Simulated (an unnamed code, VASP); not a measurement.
# Cross-check of BN between VASP and the unnamed code, part 3 of 3

One calculation is typed for both programs; each brings its own data sets and cutoff. How far apart do they land? The cell is generated by rule, not measured, and may not be a known phase. The cell is taken from a series of runs on this material, whose earlier steps may have relaxed or scaled it; both programs get it as it stands.

VASP 6.6.1 and the unnamed code.

So far: Set-up; VASP: zone-centre phonons, PBEsol.

The structure was built from a prototype and need not be the compound's stable phase.

## 3. The unnamed code: zone-centre phonons, PBEsol

Level of this step: the unnamed code beside VASP: Kohn-Sham DFT, plane waves, PBEsol (unnamed code).

The unnamed code runs on its PAW soft_1 files.

The same cell, functional and mesh now go to the unnamed code, which takes its cutoff from its data sets.

Contents of input.yaml:

```yaml
crystal:
  lattice:
    - [1.9801187276, -4.2946183884, 0.0]
    - [1.9801187276, 4.2946183884, 0.0]
    - [0.0, 0.0, 3.863915825]
  atoms:
    - { symbol: B, position: [0.25, 0.25, 0.0] }
    - { symbol: B, position: [0.75, 0.75, 0.0] }
    - { symbol: B, position: [0.5, 0.0, 0.0] }
    - { symbol: B, position: [0.0, 0.5, 0.0] }
    - { symbol: "N", position: [0.8835283773, 0.1164716227, 0.1673704327] }
    - { symbol: "N", position: [0.3835283773, 0.6164716227, 0.8326295673] }
    - { symbol: "N", position: [0.1164716227, 0.8835283773, 0.8326295673] }
    - { symbol: "N", position: [0.6164716227, 0.3835283773, 0.1673704327] }
kpoints:
  mp_grid: { grid: [8, 8, 6] }
hamiltonian:
  xc: pbesol
  pseudopotentials: { kind: paw, paw: { folder: soft_1 }, xc_functional: pbe }
scf:
  occupations: { method: fixed }
output:
  eigenvalues: true
phonons:
  method: dfpt
  dielectric: true
  rigid_motions: translations
```

Run with:

```sh
> dft run input.yaml --threads 4 --pin off --max-ram 10240MiB --backend cpu --events-out ev --progress --plain --runs-dir out
```

Numbers of over 12 decimals in the logs are rounded to 6 here.

Output:

```text
Engine: dft, x86_64-unknown-linux-gnu
Pseudopotentials: kind: paw
Pseudopotential: B, paw, valence charge 3, recommended cutoff 420 eV (normal), soft_1/B.paw
Pseudopotential: N, paw, valence charge 5, recommended cutoff 420 eV (normal), soft_1/N.paw
Functional definition: PBEsol
  exchange = pbesol_x
  correlation = pbesol_c
Crystal: 8 atoms, lattice volume = 65.716 Å³
Basis set: ecut = 420 eV, 1285 PW (Γ), exchange–correlation on 64×64×54 points (8 copies of the dense FFT grid, shifted against one another)
Bands: 24, of which v1, the nominal top of the filled ones, is band 16 counted from 1 (15 counted from 0)
Symmetry: 8 space group operations
k-points: 196 of 384 (irreducible under 1 space group operation, time reversal used)
Non-local potential: B, projectors of the file, l = 0: 2, l = 1: 2, l = 2: 1
Non-local potential: N, projectors of the file, l = 0: 2, l = 1: 2, l = 2: 1
PAW form: soft (Blöchl's): semilocal exchange-correlation on the pseudo side does not see the compensation charge
PAW frozen core: B, regenerated for the run's functional, and the local potential with it (the file was generated under x = pbe(κ = 0.804, μ = 0.219515), c = pbe(β = 0.066725))
PAW frozen core: N, regenerated for the run's functional, and the local potential with it (the file was generated under x = pbe(κ = 0.804, μ = 0.219515), c = pbe(β = 0.066725))
PAW one-centre angular grid: B, 110 points (default); XC on 64 Gauss nodes
PAW one-centre angular grid: N, 110 points (default); XC on 64 Gauss nodes
Initial density: superposition of atomic densities (chi_scale 0.1, normalization cell, long waves kept (reshape's long-wave potential 0.03 eV rms))
Initial wavefunctions: pseudopotential atomic-orbital guess
Functional: x = pbesol(κ = 0.804, μ = 0.123457), c = pbesol(β = 0.046)
SCF iter   1: F=—  HF=-2126.089311 eV  |F-HF|=—  |Δ(HF+E_count)|=         —  Δρ=1.24e-1  dr2=1.09e1  ethr=3.10e-3  ⟨swp⟩=4.9  Hψ=19676  notcnv=0  defer=1149
preconditioner: auto → Resta (q_TF=auto, 2.420 Å⁻¹)  ε∞=3.8  [insulator: Δε(μ)=2.686 eV  Ē_g=15.556 eV  n_scr=20 (ndim 8)  ℏωp=25.9 eV  f_vac=0.000  ε∞_Penn≈3.8]
SCF iter   2: F=—  HF=-2122.929362 eV  |F-HF|=—  |Δ(HF+E_count)|=    3.16e0  Δρ=4.17e-2  dr2=1.10e0  ethr=3.10e-3  ⟨swp⟩=3.0  Hψ=10440  notcnv=0  defer=1103
SCF iter   3: F=—  HF=-2122.643237 eV  |F-HF|=—  |Δ(HF+E_count)|=   2.86e-1  Δρ=1.92e-2  dr2=2.61e-1  ethr=3.10e-3  ⟨swp⟩=2.8  Hψ=6793  notcnv=0  defer=1159
SCF iter   4: F=—  HF=-2122.574958 eV  |F-HF|=—  |Δ(HF+E_count)|=   6.83e-2  Δρ=2.66e-3  dr2=3.67e-3  ethr=8.17e-4  ⟨swp⟩=2.2  Hψ=7250  notcnv=0  defer=1150
SCF iter   5: F=—  HF=-2122.579109 eV  |F-HF|=—  |Δ(HF+E_count)|=   4.15e-3  Δρ=6.06e-4  dr2=3.04e-4  ethr=1.15e-5  ⟨swp⟩=2.1  Hψ=8647  notcnv=0  defer=1176
SCF iter   6: F=—  HF=-2122.579323 eV  |F-HF|=—  |Δ(HF+E_count)|=   2.13e-4  Δρ=1.39e-4  dr2=2.13e-5  ethr=9.51e-7  ⟨swp⟩=2.0  Hψ=6887  notcnv=0  defer=1172
SCF iter   7: F=—  HF=-2122.579338 eV  |F-HF|=—  |Δ(HF+E_count)|=   1.59e-5  Δρ=3.29e-5  dr2=6.23e-7  ethr=6.66e-8  ⟨swp⟩=2.0  Hψ=6514  notcnv=0  defer=694
SCF iter   8: F=—  HF=-2122.579338 eV  |F-HF|=—  |Δ(HF+E_count)|=   9.08e-9  Δρ=6.09e-6  dr2=3.20e-8  ethr=1.95e-9  ⟨swp⟩=2.2  Hψ=7462  notcnv=0  defer=541
SCF iter   9: F=—  HF=-2122.579339 eV  |F-HF|=—  |Δ(HF+E_count)|=   2.71e-8  Δρ=1.19e-6  dr2=1.37e-9  ethr=1.00e-10  ⟨swp⟩=2.0  Hψ=6720  notcnv=0  defer=541
SCF iter  10: F=-2122.579339 eV  HF=-2122.579339 eV  |F-HF|=2.64e-11  |Δ(HF+E_count)|=   1.29e-9  Δρ=3.23e-7  dr2=7.07e-11  ethr=1.00e-12  ⟨swp⟩=15.0  Hψ=33287  notcnv=0
SCF 1 converged in 10 iterations: F = -2122.579339 eV  dr2 = 7.07e-11
  greatest PAW one-centre occupation: 0.802 electrons in one spin orbital (limit 2), on the N atom at site 7 (counted from 0), in its partial waves of l = 0
NSCF: frozen V_eff on 2 k-points
DFPT response loops at Γ: preconditioner auto → Resta (q_TF=auto, 2.420 Å⁻¹)  ε∞=8.1 (no band partly filled); β = 1.00, the filter's whole step (`scf.mixing.beta` (0.50) is not read by the response loops at its default; to damp them type it under 1.00, their step now; it binds the ground state too); Broyden in place of MSR1
── the response to a field inside a basis, on 8×8×6 k-points: an SCF that follows is theirs, and a resumed run solves both again ──
Bands: 17, of which v1, the nominal top of the filled ones, is band 16 counted from 1 (15 counted from 0)
k-points: 60 of 384
Initial density: handed on by an earlier stage of this run
Initial wavefunctions: pseudopotential atomic-orbital guess (no wavefunctions were taken with the density)
Eigensolver: Dense (60 Hₖ)
SCF iter   1: F=—  HF=-2122.576425 eV  |F-HF|=—  |Δ(HF+E_count)|=         —  Δρ=1.77e-4  dr2=3.32e-6  ethr=1.00e-1
preconditioner: auto → Resta (q_TF=auto, 2.420 Å⁻¹)  ε∞=7.6  [insulator: Δε(μ)=0.974 eV  Ē_g=10.123 eV  n_scr=20 (ndim 8)  ℏωp=25.9 eV  f_vac=0.003  ε∞_Penn≈7.6]
SCF iter   2: F=—  HF=-2122.576428 eV  |F-HF|=—  |Δ(HF+E_count)|=   2.54e-6  Δρ=8.93e-5  dr2=8.91e-7  ethr=1.04e-8
SCF iter   3: F=-2122.576429 eV  HF=-2122.576429 eV  |F-HF|=1.53e-8  |Δ(HF+E_count)|=   1.10e-6  Δρ=1.62e-5  dr2=4.37e-8  ethr=2.78e-9
SCF 1 converged in 3 iterations: F = -2122.576429 eV  dr2 = 4.37e-8
DFPT response loops at Γ: preconditioner auto → Resta (q_TF=auto, 2.420 Å⁻¹)  ε∞=7.8 (no band partly filled); β = 1.00, the filter's whole step (`scf.mixing.beta` (0.50) is not read by the response loops at its default; to damp them type it under 1.00, their step now; it binds the ground state too); Broyden in place of MSR1
SCF converged after 10 iterations
Free energy (F): -2122.579339 eV
Harris-Foulkes:  -2122.579339 eV  (|F-HF|=2.64e-11)
Internal energy: -2122.579339 eV  (E = F + TS)
E sigma→0 (E₀):  -2122.579339 eV
Fermi energy:    7.215462 eV
--- Per-component energies (eV) ---
  E_band       = -37.613451
  E_kinetic    = 719.823032
  E_local      = -1240.871706  (includes V_loc(G=0)·N_el)
  E_nonlocal   = 170.702119
  E_hartree    = 428.379703
  E_xc         = -364.504429
  E_vxc        = -451.993503  (∫ρ·V_xc dr)
  E_paw        = -793.230520  (= ΣΔE_a)
  E_vpaw       = -92.036475  (= ΣTr[D̂ρ^β])
  E_aug_tail   = 0.003625  (compensation charges beyond the density's cutoff)
  E_ewald      = -1043.052402
  E_core_change = 0.171239  (= ΣΔE_core)
  E_smearing   = -0.000000  (= −TS)
  E_closure    = 0.000000  (closes the sum)
  Σ components = -2122.579339   (vs F -2122.579339, Δ=0.00e0)
--- Band table (eV; the first three rows and the last of 196) ---
  k-point 0: bands = [... 12 lower, 4.1164, 4.1271, 5.4626, 6.3839, 9.6148, 11.1016, 12.4358, 12.5594, ... 4 higher]
  k-point 1: bands = [... 12 lower, 3.9937, 4.0285, 5.5215, 6.3200, 9.3864, 11.3906, 12.4912, 12.8981, ... 4 higher]
  k-point 2: bands = [... 12 lower, 3.8316, 4.1192, 5.6464, 6.1922, 9.2203, 12.0792, 12.6341, 13.2820, ... 4 higher]
  k-point 195: bands = [... 12 lower, 3.6964, 5.3760, 5.9306, 6.5723, 9.6160, 10.1984, 11.9644, 13.3036, ... 4 higher]
--- Phonons (Γ-DFPT): 9 representative perturbations + reference, on 196 of 384 k-points (Σ response iterations 27) ---
  k mesh reduced under 1 symmetry operation, with k and −k counted as one. Each operation leaves every solved perturbation unchanged. A smaller set is not considered because the run solves the response to a homogeneous field
  ASR residual: 1.482e-4 → 0.000e0 eV/Å²; symmetrization residual: 1.315e-6 eV/Å²
  ASR residual per site (eV/Å²): 7.21e-5 7.21e-5 9.42e-5 9.42e-5 1.48e-4 1.48e-4 1.48e-4 1.48e-4
  Γ frequencies (cm⁻¹): -577.73 -334.35 -313.77 -176.94 -151.92 0.00 0.00 0.00 303.72 459.95 517.72 560.73 566.86 576.97 583.97 656.21 691.01 729.60 785.34 867.47 948.56 957.15 967.68 1075.53
  ε∞ (high-frequency dielectric tensor):
        6.363779     0.000000     0.000000
        0.000000     9.203599     0.000000
        0.000000     0.000000     3.376882
  softest optical mode at Γ: -577.73 cm⁻¹; the repairs (sum rule, projections) moved no ω² at Γ by more than (2.01 cm⁻¹)²
  Born effective charges Z* (e; rows j = field, columns β = displacement):
    site 0:
         3.14121    0.00000    0.00000
        -0.00000    4.51307    0.00000
         0.00000    0.00000    0.76400
    site 1:
         3.14121    0.00000    0.00000
        -0.00000    4.51307    0.00000
         0.00000    0.00000    0.76400
    site 2:
         3.58191    0.00000    2.03769
         0.00000    3.82977    0.00000
         1.06563    0.00000    0.87713
    site 3:
         3.58191    0.00000   -2.03769
         0.00000    3.82977    0.00000
        -1.06563    0.00000    0.87713
    site 4:
        -3.36156    0.00000    0.00000
        -0.00000   -4.17142    0.31955
         0.00000    0.13479   -0.82056
    site 5:
        -3.36156    0.00000    0.00000
        -0.00000   -4.17142   -0.31955
         0.00000   -0.13479   -0.82056
    site 6:
        -3.36156   -0.00000    0.00000
        -0.00000   -4.17142    0.31955
         0.00000    0.13479   -0.82056
    site 7:
[...]
Z* charge neutrality: 1.890e-3 e pre-enforcement
  solved inside a basis spanned on kpoints, on 8×8×6 k-points, its susceptibility summed on 12×12×12: ε∞ is read to err by 2.7e-2, Z* by 1.8e-2 e (field_mesh: kpoints solves on kpoints); Z* is corrected for what the basis lacks
  optical modes at Γ without the LO–TO term, one row a degenerate level:
      ω (cm⁻¹)  modes    IR ((D/Å)²/amu)
[...]
optical modes at Γ + LO–TO along q̂ = [1.0000, 0.0000, 0.0000]:
      ω (cm⁻¹)  modes    IR ((D/Å)²/amu)
[...]
optical modes at Γ + LO–TO along q̂ = [0.0000, 1.0000, 0.0000]:
      ω (cm⁻¹)  modes    IR ((D/Å)²/amu)
[...]
optical modes at Γ + LO–TO along q̂ = [0.0000, 0.0000, 1.0000]:
      ω (cm⁻¹)  modes    IR ((D/Å)²/amu)
[...]
695.17      1             0.4749
        729.60      1             0.0000
        789.64      1             0.5525
        867.47      1             0.0000
        948.56      1             0.0000
        957.15      1             0.0000
       1026.14      1            12.6654
       1075.53      1            10.5794
```

Elapsed: 78 s, on 4 threads of Intel Xeon Platinum 8375C at 2.90GHz (Ice Lake), shared host; peak memory 1.6 GiB.

## 4. Comparison

Known differences besides the PAW data sets themselves: fixed occupations in the unnamed code, narrow Gaussian smearing in VASP; VASP's response is taken on the typed mesh, the unnamed code refines its own for the field response alone; the cutoff is 420 eV in the unnamed code and 600 eV in VASP; the unnamed code makes its cores anew for this functional, VASP keeps those of its PBE data sets. Total energies have different zeros and are not compared.

Both answers:

```csv
quantity,unnamed code,VASP,difference
ε∞ xx,6.36,6.37,-0.11 %
ε∞ yy,9.20,9.23,-0.27 %
ε∞ zz,3.38,3.38,-0.16 %
Born charge of B1 (mean of the diagonal) (e),2.81,2.81,0.00
Born charge of N5 (mean of the diagonal) (e),-2.78,-2.78,0.00
mode 1 (cm⁻¹),-577.7,-569.2,+1.49 %
mode 2 (cm⁻¹),-334.4,-331.4,+0.90 %
mode 3 (cm⁻¹),-313.8,-303.4,+3.43 %
mode 4 (cm⁻¹),-176.9,-139.1,+27.22 %
mode 5 (cm⁻¹),-151.9,-81.8,+85.77 %
mode 9 (cm⁻¹),303.7,312.6,-2.84 %
mode 10 (cm⁻¹),459.9,461.6,-0.35 %
mode 11 (cm⁻¹),517.7,519.4,-0.33 %
mode 12 (cm⁻¹),560.7,563.7,-0.53 %
mode 13 (cm⁻¹),566.9,569.1,-0.39 %
mode 14 (cm⁻¹),577.0,579.0,-0.36 %
mode 15 (cm⁻¹),584.0,584.5,-0.09 %
mode 16 (cm⁻¹),656.2,665.5,-1.40 %
mode 17 (cm⁻¹),691.0,690.3,+0.10 %
mode 18 (cm⁻¹),729.6,732.7,-0.43 %
mode 19 (cm⁻¹),785.3,792.6,-0.91 %
mode 20 (cm⁻¹),867.5,877.3,-1.12 %
mode 21 (cm⁻¹),948.6,956.9,-0.88 %
mode 22 (cm⁻¹),957.1,960.5,-0.35 %
mode 23 (cm⁻¹),967.7,969.7,-0.21 %
mode 24 (cm⁻¹),1075.5,1081.8,-0.58 %
```

## 5. Outcome

```
difference in mode 5 (zone-centre phonons, PBEsol) : 86 %
```

**Reading.** The difference in mode 5 is 86 % (zone-centre phonons, PBEsol), beyond the 3 % picked in this series as the mark of a large difference. No further run was made for the zone-centre phonons, PBEsol pair, so its cause stays open. Differences of this kind measure data sets and numerical settings, not the functional's error against experiment.

[Lines on the potential files, build, host, timing and source positions are cut from VASP's logs without a mark.]

[Logs are printed without paths, hosts, clocks, repeated set-up lines and the standing remarks that a program may print on its own settings, such as how far it seeks lower states.]

[Hosts, paths, dates, database ids (printed as entryN), source tags and the programs' standing remarks are cut or masked in the printed files.]
